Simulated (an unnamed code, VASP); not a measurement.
# BW16 (B/W(110)): VASP beside the unnamed code, part 2 of 2

Wanted: the spread between two codes on one cell, functional and k mesh. The cell is taken from a series of runs on this material, whose earlier steps may have relaxed, scaled, displaced or heated it; both programs get it as it stands.

VASP 6.6.1 and the unnamed code.

So far: Set-up; VASP: single point, PBE.

### 3. The unnamed code: single point, PBE

Level of this step: the unnamed code beside VASP: Kohn-Sham DFT, plane waves, PBE (unnamed code).

The unnamed code runs on its PAW jth soft_2 files.

The same cell, functional, mesh and smearing now go to the unnamed code, which takes its cutoff from its data sets.

Contents of input.yaml:

```yaml
crystal:
  lattice:
    - [4.468914857, -3.16, 0.0]
    - [4.468914857, 3.16, 0.0]
    - [0.0, 0.0, 26.6034923763]
  atoms:
    - { symbol: W, position: [0.0, 0.0, 0.3383014483] }
    - { symbol: W, position: [0.25, 0.25, 0.4222925799] }
    - { symbol: W, position: [0.0028882308, -0.0006150263, 0.5052172728] }
    - { symbol: W, position: [0.2611557388, 0.245001944, 0.5860852855] }
    - { symbol: W, position: [0.0, 0.5, 0.3383014483] }
    - { symbol: W, position: [0.25, 0.75, 0.4222925799] }
    - { symbol: W, position: [-0.0028882308, 0.5006150263, 0.5052172728] }
    - { symbol: W, position: [0.2462256762, 0.7526970091, 0.5861155099] }
    - { symbol: W, position: [0.5, 0.0, 0.3383014483] }
    - { symbol: W, position: [0.75, 0.25, 0.4222925799] }
    - { symbol: W, position: [0.5059230246, -0.0034549512, 0.5045663152] }
    - { symbol: W, position: [0.7388442612, 0.254998056, 0.5860852855] }
    - { symbol: W, position: [0.5, 0.5, 0.3383014483] }
    - { symbol: W, position: [0.75, 0.75, 0.4222925799] }
    - { symbol: W, position: [0.4940769754, 0.5034549512, 0.5045663152] }
    - { symbol: W, position: [0.7537743238, 0.7473029909, 0.5861155099] }
    - { symbol: B, position: [0.0, 0.25, 0.6415904424] }
kpoints:
  mp_grid: { grid: [6, 6, 1] }
hamiltonian:
  xc: pbe
  pseudopotentials: { kind: paw, source: jth }
scf:
  occupations: { method: fermi_dirac, width: 0.1 }
  convergence: { dr2_threshold: 1.0e-08 }
efield:
  axis: 3
  dipole_correction: true
  ramp_position: 0.97
  ramp_width: 0.06
output:
  write_potential: true
  write_density: true
  volumetric_format: npy
```

Started as:

```console
dft run input.yaml --threads 4 --pin off --max-ram 6144MiB --backend cpu --events-out ev --progress --plain --runs-dir out
```

Numbers of over 12 decimals in the logs are rounded to 6 here.

Log:

```text
Warning: <dir> the checks of this W dataset prove no rule for summing its radial tables, as where they were carried onto another mesh than they were made on, and Gregory's rule is taken, under which a leading mesh point left out moves its sums only by what lay on the interval it spanned. That does not make them correct, and they differ from Quantum ESPRESSO's on this file; a re-export a fraction of a mesh step off can move them. hamiltonian.pseudopotentials.radial_quadrature: simpson_from_first_knot sums it by `pw.x`'s rule; on a PAW file no value gives `pw.x`'s numbers. What more to know: hamiltonian.pseudopotentials.radial_quadrature, in the input reference
Warning: <dir> the checks of this B dataset prove no rule for summing its radial tables, as where they were carried onto another mesh than they were made on, and Gregory's rule is taken, under which a leading mesh point left out moves its sums only by what lay on the interval it spanned. That does not make them correct, and they differ from Quantum ESPRESSO's on this file; a re-export a fraction of a mesh step off can move them. hamiltonian.pseudopotentials.radial_quadrature: simpson_from_first_knot sums it by `pw.x`'s rule; on a PAW file no value gives `pw.x`'s numbers. What more to know: hamiltonian.pseudopotentials.radial_quadrature, in the input reference
Warning: basis.ecutrho_ratio 4 (ecutrho = 5160 eV, dense FFT grid 72×72×320): the grid does not resolve the core-correction charge of W (measure 0.13 e/Å^2.5); warned from 0.08. The energy and each atom's force then go with where the atoms sit on the grid: [figures from the program's tests cut] If this deck is also warned that a cutoff or its ratio is below what is recommended, mend that before anything below. First try basis.xc_grid, which is 1 on this run (the dense grid itself), where it is not refused (2, then 3). Above 1 the core-correction charge is laid on the exchange–correlation grid, and this warning is never given, whether or not the level is enough: [rest of the remark cut]
Engine: dft, aarch64-unknown-linux-gnu
Pseudopotentials: kind: paw
Pseudopotential: W, paw, valence charge 14, recommended cutoff 1290 eV (normal), W.paw
Pseudopotential: B, paw, valence charge 3, recommended cutoff 630 eV (normal), B.paw
Functional definition: PBE
  parameter kappa = 0.804
  parameter beta = 0.066725
  exchange = pbe_x(kappa = kappa, mu = beta*pi^2/3)
  correlation = pbe_c(beta = beta)
Crystal: 17 atoms, lattice volume = 751.377 Å³
Basis set: ecut = 1290 eV, 78999 PW (Γ)
Bands: 137, of which v1, the nominal top of the filled ones, is band 114 counted from 1 (113 counted from 0)
Symmetry: 2 space group operations
Space group: P2 (ITA 3), of the structure as read, at distance tolerance 9.1e-5 Å
k-points: 20 of 36
Non-local potential: W, projectors of the file, l = 0: 2, l = 1: 2, l = 2: 2
Non-local potential: B, projectors of the file, l = 0: 2, l = 1: 2
PAW form: soft (Blöchl's): semilocal exchange-correlation on the pseudo side does not see the compensation charge
PAW one-centre angular grid: W, 590 points (default); XC on 131 of its mesh's 977 points in the sphere
PAW one-centre angular grid: B, 110 points (default); XC on 64 Gauss nodes
Initial density: superposition of atomic densities (neutral atoms: chi_scale 0, normalization atom)
Initial wavefunctions: pseudopotential atomic-orbital guess
Functional: x = pbe(κ = 0.804, μ = 0.219515), c = pbe(β = 0.066725)
iter 1 solved again at ethr=2.84e-2 eV; its pass at ethr=1.00e-1 eV (dr2=6.44e1 eV) is discarded
SCF iter   1: F=—  HF=-165649.562205 eV  |F-HF|=—  |Δ(HF+E_count)|=         —  Δρ=4.40e-2  dr2=6.71e1  ethr=2.84e-2  p=-0.000 e·Å  D=-8.58e-9 V/Å  ΔV_dip=0.00 eV  dr2_dipole=1.20e1  V_vac-E_F(+/−)=7.17/7.17 eV  ⟨swp⟩=3.2  Hψ=15928  notcnv=0
[...]
WARN: The input density's exchange-correlation potential varies sharply where the density is thin. Do not read a vacuum level from v_tot or v_xc, or from such a field of the output density. On a cell that repeats whose density bears no net charge and no dipole along the vacuum's axis use v_es (v_loc + v_h of the components); under efield.dipole_correction with no amplitude use v_es + v_field, which holds any external [...]
SCF converged after 11 iterations
the last check of whether an eigenvalue changes by more than its tolerance under the output density was not made (no_room)
Free energy (F): -165642.445995 eV
Harris-Foulkes:  -165642.445995 eV  (|F-HF|=1.46e-9)
Internal energy: -165642.087703 eV  (E = F + TS)
E sigma→0 (E₀):  -165642.266849 eV
Entropy (-TS):   -0.358291 eV (-21.076 meV/atom)
Fermi energy:    4.124938 eV
Dipole field:    D = -0.018169 V/Å  (p = -0.075446 e·Å, saw-weighted, corrected)
Work function:   Φ+ = 5.3574 eV   Φ− = 4.8740 eV
Levels:          The Fermi level and band energies are counted from a zero that moves with the ramp; work functions are not
--- Per-component energies (eV) ---
  E_band       = -5407.686548
  E_kinetic    = 3004.426390
  E_local      = -338255.265690  (includes V_loc(G=0)·N_el)
  E_nonlocal   = 4416.160417
  E_hartree    = 166733.759491
  E_xc         = -3356.014032
  E_vxc        = -1871.507028  (∫ρ·V_xc dr)
  E_paw        = -138433.571664  (= ΣΔE_a)
  E_vpaw       = -6165.200010  (= ΣTr[D̂ρ^β])
  E_aug_tail   = -0.000268  (compensation charges beyond the density's cutoff)
  E_efield     = 0.000685  (sawtooth field / dipole correction)
  E_vefield    = -3.810685  (∫n·V_field dr)
  E_ewald      = 140248.416969
  E_smearing   = -0.358291  (= −TS)
  E_closure    = 0.000000  (closes the sum)
  Σ components = -165642.445995   (vs F -165642.445995, Δ=0.00e0)
--- Band table (eV; the first three rows and the last of 20) ---
  k-point 0: bands = [... 110 lower, 4.7563, 4.8211, 4.8653, 4.9499, 5.0602, 5.2337, 5.4286, 5.7845, ... 19 higher]
  k-point 1: bands = [... 110 lower, 4.3231, 4.3545, 4.4042, 4.6056, 5.1083, 5.3099, 5.3997, 5.4610, ... 19 higher]
  k-point 2: bands = [... 110 lower, 3.6638, 3.8114, 4.0447, 4.1272, 4.3777, 4.7087, 4.8849, 4.9885, ... 19 higher]
  k-point 19: bands = [... 110 lower, 3.3512, 3.3594, 3.4862, 3.4955, 3.5739, 3.6401, 3.9828, 4.0293, ... 19 higher]
```

Wall time 29 min (4 threads of Arm Neoverse N1, shared host).

### 4. Differences

Known differences besides the potentials themselves: the data sets differ in valence electrons: 227 a cell in the unnamed code, 99 in VASP; the data sets hold 227 valence electrons in the unnamed code (PAW jth soft_2 files) and 99 in VASP; the cutoff is 1290 eV in the unnamed code and 520 eV in VASP. Total energies have different zeros and are not compared.

Both answers:

```
                                   quantity  unnamed  VASP  difference
 work function, lower of the two faces (eV)    4.87  4.88       -0.01
work function, higher of the two faces (eV)    5.36  5.37       -0.01
```

### 5. Results

| Quantity | Value |
| --- | --- |
| difference in work function, lower of the two faces (single point, PBE) | -0.011 eV |

The difference in work function, lower of the two faces is -0.011 eV (single point, PBE). How closely two codes agree says nothing of how well the functional describes the real material.

[Lines on the potential files, build, host, timing and source positions are cut from VASP's logs without a mark.]

[Logs are printed without paths, hosts, clocks, repeated set-up lines and the standing remarks that a program may print on its own settings, such as how far it seeks lower states.]

[Hosts, paths, dates, database ids (printed as entryN), source tags and the programs' standing remarks are cut or masked in the printed files.]
